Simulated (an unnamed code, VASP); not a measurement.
**InAs (InAs(110)) in two plane-wave programs**

One calculation is typed for both programs; each brings its own data sets and cutoff. How far apart do they land? The structure shown is the end of the VASP relaxation below.

Calculated with the unnamed code; plane waves, with VASP 6.6.1 beside it; single point at PBE and band structure at PBE.

**1. The starting structure**

The cell holds 18 atoms: 9 In and 9 As. Its edges and angles: a = 4.395 Å, b = 6.216 Å, c = 33.581 Å, α = 90.0°, β = 90.0°, γ = 90.0°. It derives from InAs. As first built, before any earlier steps moved the atoms: 9 layers, cut at this functional's lattice. Vacuum lies along c.

**2. VASP: relaxation, PBE**

This run makes the geometry at which the two programs are then compared.

Lines of VASP's logs that name or quote its potential files are left out.

The input, INCAR:

```
SYSTEM = InAs
PREC = Normal
ENCUT = 320
EDIFF = 1E-05
NELM = 120
ISMEAR = 0
SIGMA = 0.03
LREAL = Auto
ALGO = Fast
GGA = PE
NBANDS = 54
LORBIT = 11
LWAVE = .FALSE.
LCHARG = .FALSE.
KPAR = 2
NCORE = 2
IBRION = 2
NSW = 60
ISIF = 2
EDIFFG = -0.03
POTIM = 0.4
MAXMIX = 40
IDIPOL = 3
LDIPOL = .TRUE.
DIPOL = 0.5 0.5 0.5
```

The input, POSCAR:

```
InAs
1.0
    4.3952931561      0.0000000000      0.0000000000
    0.0000000000      6.2158831920      0.0000000000
    0.0000000000      0.0000000000     33.5811726245
In As
9 9
Direct
    0.0000000000      0.0000000000      0.2382287300
    0.5000000000      0.5000000000      0.3036715500
    0.0000000000      0.0000000000      0.3691143600
    0.5000000000      0.5000000000      0.4345571800
    0.0000000000      0.0000000000      0.5000000000
    0.5000000000      0.5000000000      0.5654428200
    0.0000000000      0.0000000000      0.6308856400
    0.5000000000      0.5000000000      0.6963284500
    0.0000000000      0.0000000000      0.7617712700
    0.0000000000      0.7500000000      0.3036715500
    0.5000000000      0.2500000000      0.2382287300
    0.0000000000      0.7500000000      0.4345571800
    0.5000000000      0.2500000000      0.3691143600
    0.0000000000      0.7500000000      0.5654428200
    0.5000000000      0.2500000000      0.5000000000
    0.0000000000      0.7500000000      0.6963284500
    0.5000000000      0.2500000000      0.6308856400
    0.5000000000      0.2500000000      0.7617712700
```

The input, KPOINTS:

```
Automatic mesh
0
Gamma
6 4 1
0 0 0
```

Potentials, in the order of the species: In and As (PBE family, release 64).

Command:

```bash
$ mpirun -np 4 vasp_std
```

Numbers of over 12 decimals in the logs are rounded to 6 here.

The log of the run:

```text
[banner, memory and clock lines left out]
running    4 mpi-ranks, on    1 nodes
 distrk:  each k-point on    2 cores,    2 groups
 distr:  one band on    2 cores,    1 groups

 POSCAR found type information on POSCAR InAs
 POSCAR found :  2 types and      18 ions
 LDA part: xc-table for (Slater+PW92), standard interpolation
 POSCAR, INCAR and KPOINTS ok, starting setup
 FFT: planning ... GRIDC
 FFT: planning ... GRID_SOFT
 FFT: planning ... GRID
 WAVECAR not read
 entering main loop
       N       E                     dE             d eps       ncg     rms          rms(c)
DAV:   1     0.301536728534E+03    0.30154E+03   -0.17206E+04  1312   0.662E+02
DAV:   2    -0.297351681028E+02   -0.33127E+03   -0.32035E+03  1726   0.139E+02
DAV:   3    -0.679411702010E+02   -0.38206E+02   -0.37769E+02  1576   0.496E+01
DAV:   4    -0.695518480217E+02   -0.16107E+01   -0.16050E+01  1664   0.117E+01
DAV:   5    -0.696082080918E+02   -0.56360E-01   -0.56335E-01  1658   0.209E+00    0.127E+01
RMM:   6    -0.668780948734E+02    0.27301E+01   -0.35150E+00  1296   0.373E+00    0.704E+00
RMM:   7    -0.665756012238E+02    0.30249E+00   -0.42180E+00  1296   0.387E+00    0.182E+00
RMM:   8    -0.665133538736E+02    0.62247E-01   -0.70544E-01  1296   0.214E+00    0.546E-01
RMM:   9    -0.664891166212E+02    0.24237E-01   -0.48200E-02  1322   0.706E-01    0.305E-01
RMM:  10    -0.664898751462E+02   -0.75853E-03   -0.18743E-02  1418   0.331E-01    0.241E-01
RMM:  11    -0.664913639600E+02   -0.14888E-02   -0.28570E-03  1305   0.152E-01    0.134E-01
RMM:  12    -0.664913866986E+02   -0.22739E-04   -0.18600E-03  1298   0.110E-01    0.363E-02
RMM:  13    -0.664920573170E+02   -0.67062E-03   -0.17076E-03  1316   0.840E-02    0.670E-02
RMM:  14    -0.664920117401E+02    0.45577E-04   -0.23490E-04  1301   0.425E-02    0.188E-02
RMM:  15    -0.664921306613E+02   -0.11892E-03   -0.10996E-04  1280   0.261E-02    0.973E-03
RMM:  16    -0.664921788869E+02   -0.48226E-04   -0.27403E-05   948   0.132E-02    0.103E-02
RMM:  17    -0.664922293564E+02   -0.50470E-04   -0.31680E-05   948   0.120E-02    0.436E-03
RMM:  18    -0.664922523251E+02   -0.22969E-04   -0.90305E-06   888   0.618E-03    0.380E-03
RMM:  19    -0.664922789062E+02   -0.26581E-04   -0.40048E-06   849   0.431E-03    0.230E-03
RMM:  20    -0.664923031854E+02   -0.24279E-04   -0.16134E-06   576   0.296E-03    0.160E-03
RMM:  21    -0.664923163868E+02   -0.13201E-04   -0.60230E-07   488   0.245E-03    0.130E-03
RMM:  22    -0.664923229625E+02   -0.65757E-05   -0.30965E-07   459   0.206E-03
   1 F= -.66492323E+02 E0= -.66492322E+02  d E =-.664923E+02
[... from here on, the cycles between the ionic steps are left out ...]
   2 F= -.66738444E+02 E0= -.66738444E+02  d E =-.246121E+00
   8 F= -.67679337E+02 E0= -.67679337E+02  d E =-.541727E-01
   9 F= -.67679600E+02 E0= -.67679600E+02  d E =-.544362E-01
  10 F= -.67695036E+02 E0= -.67695036E+02  d E =-.154361E-01
  11 F= -.67702165E+02 E0= -.67702165E+02  d E =-.225651E-01
  12 F= -.67711219E+02 E0= -.67711219E+02  d E =-.905385E-02
  13 F= -.67712483E+02 E0= -.67712483E+02  d E =-.103174E-01
  14 F= -.67716253E+02 E0= -.67716253E+02  d E =-.377002E-02
  15 F= -.67716303E+02 E0= -.67716303E+02  d E =-.382032E-02
  16 F= -.67717809E+02 E0= -.67717809E+02  d E =-.150574E-02
  17 F= -.67718580E+02 E0= -.67718580E+02  d E =-.227684E-02
 curvature:  -6.46 expect dE=-0.357E-02 dE for cont linesearch -0.239E-04
 trial: gam= 0.76718 g(F)=  0.553E-03 g(S)=  0.000E+00 ort = 0.652E-04 (trialstep = 0.357E+01)
 search vector abs. value=  0.133E-02
 bond charge predicted
       N       E                     dE             d eps       ncg     rms          rms(c)
DAV:   1    -0.677186620114E+02   -0.90344E-04   -0.20290E-01  1314   0.131E+00    0.141E-01
RMM:   2    -0.677197035868E+02   -0.10416E-02   -0.12634E-02  1296   0.310E-01    0.752E-02
RMM:   3    -0.677198243203E+02   -0.12073E-03   -0.18938E-03  1310   0.130E-01    0.483E-02
RMM:   4    -0.677199057779E+02   -0.81458E-04   -0.31427E-04  1307   0.572E-02    0.278E-02
RMM:   5    -0.677199133936E+02   -0.76157E-05   -0.11614E-04  1296   0.321E-02    0.196E-02
RMM:   6    -0.677199191396E+02   -0.57460E-05   -0.25463E-05   965   0.155E-02
  18 F= -.67719919E+02 E0= -.67719919E+02  d E =-.133946E-02
 trial-energy change:   -0.001339  1 .order   -0.001331   -0.002149   -0.000513
 step:   4.6850(harm=  4.6850)  dis= 0.00863  next Energy=   -67.719991 (dE=-0.141E-02)
 reached required accuracy - stopping structural energy minimisation
```

Parts of OUTCAR (step 2):

```text
ion  position               nearest neighbor table
   1  0.000  0.000  0.238-  11 2.69  11 2.69  10 2.69
   2  0.500  0.500  0.304-  13 2.69  10 2.69  10 2.69  11 2.69
   3  0.000  0.000  0.369-  10 2.69  13 2.69  13 2.69  12 2.69
   4  0.500  0.500  0.435-  12 2.69  12 2.69  15 2.69  13 2.69
   5  0.000  0.000  0.500-  15 2.69  15 2.69  12 2.69  14 2.69
   6  0.500  0.500  0.565-  14 2.69  14 2.69  17 2.69  15 2.69
   7  0.000  0.000  0.631-  16 2.69  17 2.69  17 2.69  14 2.69
   8  0.500  0.500  0.696-  17 2.69  16 2.69  16 2.69  18 2.69
   9  0.000  0.000  0.762-  18 2.69  18 2.69  16 2.69
  10  0.000  0.750  0.304-   3 2.69   2 2.69   2 2.69   1 2.69
  11  0.500  0.250  0.238-   1 2.69   1 2.69   2 2.69
  12  0.000  0.750  0.435-   4 2.69   4 2.69   5 2.69   3 2.69
  13  0.500  0.250  0.369-   2 2.69   3 2.69   3 2.69   4 2.69
  14  0.000  0.750  0.565-   6 2.69   6 2.69   7 2.69   5 2.69
  15  0.500  0.250  0.500-   5 2.69   5 2.69   6 2.69   4 2.69
  16  0.000  0.750  0.696-   7 2.69   8 2.69   8 2.69   9 2.69
  17  0.500  0.250  0.631-   8 2.69   7 2.69   7 2.69   6 2.69
  18  0.500  0.250  0.762-   9 2.69   9 2.69   8 2.69

  LATTYP: Found a simple orthorhombic cell.
 ALAT       =     4.3952931561
 B/A-ratio  =     1.4142135624
 C/A-ratio  =     7.6402577557

 Subroutine GETGRP returns: Found  4 space group operations
 (whereof  4 operations were pure point group operations)

The static configuration has the point symmetry C_2v.

 Found     12 irreducible k-points:

   k-points           NKPTS =     12   k-points in BZ     NKDIM =     12   number of bands    NBANDS=     54

   dimension x,y,z NGX =    20 NGY =   28 NGZ =  150
   dimension x,y,z NGXF=    40 NGYF=   56 NGZF=  300

   ENCUT  =  320.0 eV  23.52 Ry    4.85 a.u.   6.41  9.07 48.98*2*pi/ulx,y,z

   NELECT =      72.0000    total number of electrons

 k-points in reciprocal lattice and weights: Automatic mesh
   0.00000000  0.00000000  0.00000000       0.042
   0.16666667  0.00000000  0.00000000       0.083
   0.33333333  0.00000000  0.00000000       0.083
   0.50000000  0.00000000  0.00000000       0.042
   0.00000000  0.25000000  0.00000000       0.083
   0.16666667  0.25000000  0.00000000       0.167
   0.33333333  0.25000000  0.00000000       0.167
   0.50000000  0.25000000  0.00000000       0.083
   0.00000000  0.50000000  0.00000000       0.042
   0.16666667  0.50000000  0.00000000       0.083
   0.33333333  0.50000000  0.00000000       0.083
   0.50000000  0.50000000  0.00000000       0.042

 dipolmoment           0.000000      0.000000     -0.000000 electrons x Angstroem

 average (electrostatic) potential at core
       1 -42.9297       2 -42.7096       3 -42.7279       4 -42.7288       5 -42.7200
       6 -42.7288       7 -42.7279       8 -42.7096       9 -42.9297      10 -54.4862
      11 -54.2859      12 -54.4455      13 -54.4284      14 -54.4455      15 -54.4318
      16 -54.4862      17 -54.4284      18 -54.2859

 E-fermi :  -0.3207

 k-point     1 :       0.0000    0.0000    0.0000
  band No.  band energies     occupation
    ...
     32      -0.7113      2.00000
     33      -0.6833      2.00000
     34      -0.6525      2.00000
     35      -0.5357      2.00000
     36      -0.4499      2.00000
     37      -0.1917      0.00000
     38       0.5476      0.00000
     39       1.0154      0.00000
     40       1.2695      0.00000
     41       1.3233      0.00000
    ...

 k-point     2 :       0.1667    0.0000    0.0000
  band No.  band energies     occupation
    ...
     32      -1.3747      2.00000
     33      -1.1495      2.00000
     34      -1.1208      2.00000
     35      -0.9061      2.00000
     36      -0.7326      2.00000
     37       0.8450      0.00000
     38       1.3087      0.00000
     39       1.4771      0.00000
     40       1.7657      0.00000
     41       1.7968      0.00000
    ...

 k-point     3 :       0.3333    0.0000    0.0000
  band No.  band energies     occupation
    ...
     32      -1.8382      2.00000
     33      -1.7116      2.00000
     34      -1.5091      2.00000
     35      -1.2693      2.00000
     36      -0.9810      2.00000
     37       1.0301      0.00000
     38       1.1143      0.00000
     39       1.5757      0.00000
     40       1.6506      0.00000
     41       1.7888      0.00000
    ...

  Total       -2.3694456     -1.3913439     -0.7408250      0.0000000      0.0000000      0.0000000
  in kB       -4.1378123     -2.4297329     -1.2937182      0.0000000      0.0000000      0.0000000
  external PRESSURE =      -2.6204211 kB  Pullay stress =       0.0000000 kB

  energy-cutoff  :      320.00
  volume of cell :      917.46
      direct lattice vectors                 reciprocal lattice vectors
     4.395293156  0.000000000  0.000000000     0.227516110  0.000000000  0.000000000
     0.000000000  6.215883192  0.000000000     0.000000000  0.160878184  0.000000000
     0.000000000  0.000000000 33.581172624     0.000000000  0.000000000  0.029778591

 POSITION                                       TOTAL-FORCE (eV/Angst)
 -----------------------------------------------------------------------------------
      0.00000      0.34751      8.49069         0.000000      0.007966      0.007046
      2.19765      2.99991     10.06989         0.000000     -0.003425     -0.004589
      0.00000      6.16048     12.41963        -0.000000     -0.001673     -0.000011
      2.19765      3.05609     14.56051         0.000000     -0.012804      0.023318
      4.39529      6.18768     16.79059         0.000000     -0.013350      0.000000
      2.19765      3.05609     19.02066        -0.000000     -0.012804     -0.023318
      0.00000      6.16048     21.16154        -0.000000     -0.001673      0.000011
      2.19765      2.99991     23.51128         0.000000     -0.003425      0.004589
      0.00000      0.34751     25.09048         0.000000      0.007966     -0.007046
      0.00000      4.55794     10.23023         0.000000      0.012391     -0.000248
      2.19765      1.64640      7.72973        -0.000000      0.010083      0.023639
      0.00000      4.61266     14.60533         0.000000     -0.010574      0.000648
      2.19765      1.51149     12.34714         0.000000     -0.000821      0.016533
      4.39529      4.61266     18.97584         0.000000     -0.010574     -0.000648
      2.19765      1.52430     16.79059         0.000000      0.011066      0.000000
      4.39529      4.55794     23.35094         0.000000      0.012391      0.000248
      2.19765      1.51149     21.23403         0.000000     -0.000821     -0.016533
      2.19765      1.64640     25.85145         0.000000      0.010083     -0.023639
 -----------------------------------------------------------------------------------
    total drift:                                0.000000     -0.043768      0.000011

  FREE ENERGIE OF THE ION-ELECTRON SYSTEM (eV)
  ---------------------------------------------------
  free  energy   TOTEN  =       -67.7199191396 eV

  energy  without entropy=      -67.7199191396  energy(sigma->0) =      -67.71991914

 reached required accuracy - stopping structural energy minimisation

 vacuum level on the upper side and lower side of the slab         4.389         4.389

 total charge
# of ion       s       p       d       tot
------------------------------------------
    1        1.272   1.105   0.136   2.513
    2        1.199   1.258   0.173   2.630
    3        1.202   1.262   0.173   2.637
    4        1.202   1.253   0.172   2.628
    5        1.202   1.265   0.175   2.642
    6        1.202   1.253   0.172   2.628
    7        1.202   1.262   0.173   2.637
    8        1.199   1.258   0.173   2.630
    9        1.272   1.105   0.136   2.513
   10        1.231   1.517   0.016   2.764
   11        1.273   1.427   0.015   2.715
   12        1.229   1.520   0.016   2.765
   13        1.231   1.512   0.015   2.758
   14        1.229   1.520   0.016   2.765
   15        1.230   1.516   0.015   2.761
   16        1.231   1.517   0.016   2.764
   17        1.231   1.512   0.015   2.758
   18        1.273   1.427   0.015   2.715
--------------------------------------------------
tot         22.111  24.490   1.623  48.224

[... 3 further parts left out ...]
```

The data set In keeps the semicore shell frozen, which is cheaper and a little less accurate.

(Part 1 of 3 ends here.)

[Lines on the potential files, build, host, timing and source positions are cut from VASP's logs without a mark.]

[Logs are printed without paths, hosts, clocks, repeated set-up lines and the standing remarks that a program may print on its own settings, such as how far it seeks lower states.]

[Hosts, paths, dates, database ids (printed as entryN), source tags and the programs' standing remarks are cut or masked in the printed files.]
